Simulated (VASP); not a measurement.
VASP runs on CuAu (L1_0) share one base input (PBE GGA, plane waves, VASP's PBE PAW potentials (set 64)) and change the settings named in each case.

**INCAR**
```
! general
SYSTEM =CuAu
PREC   =Accurate
ENCUT  =400
LREAL  =.FALSE.   ! projection in real space or not
LASPH  =.TRUE.

! electronic loop
EDIFF  =1E-6   ! SCF stop (eV)
NELM   =100   ! most electronic steps
ALGO   =Normal   ! blocked Davidson
LMAXMIX=6

! smearing
ISMEAR =1   ! Methfessel-Paxton
SIGMA  =0.1   ! width (eV)

! functional
GGA    =PE   ! PBE

! ions
ISIF   =2   ! forces and stress, cell fixed

! output
LWAVE  =.FALSE.
LCHARG =.FALSE.
```

### POSCAR
```
CuAu
1
    2.7374660000     0.0000000000     0.0000000000
    0.0000000000     2.8607460000     0.0000000000
    0.0000000000     0.0000000000     3.6087280000
Cu Au
1 1
Direct
  0.0000000000   0.0000000000   0.0000000000
  0.5128910000   0.5000000000   0.5000000000
```

KPOINTS:
```
Automatic
0
gamma
  12 11 9
0 0 0
```

POTCAR, in this order: Cu Au (PBE.64 set). Program: vasp_std.

```tsv
change	pressure (GPa)	electronic steps
base run	9.79	13
EDIFF = 1E-2	4.47	9
EDIFF = 1E-3	10.58	10
EDIFF = 1E-4	9.60	11
EDIFF = 1E-5	9.75	11
EDIFF = 1E-8	9.85	15
```
 Unless said otherwise, spin-orbit coupling is left out, though it shifts the bands of the heavy elements here.

Left out are runs that ran out of time, are held back, or changed the cell or the kind of run, fixed moments of cells without a moment, rows past the twelfth, gaps on odd meshes, pressures of charged cells and columns that move by less than the noise.

The compound is CuAu in the L1_0 structure. The cell was not relaxed at this level, it is distorted from the ideal structure.
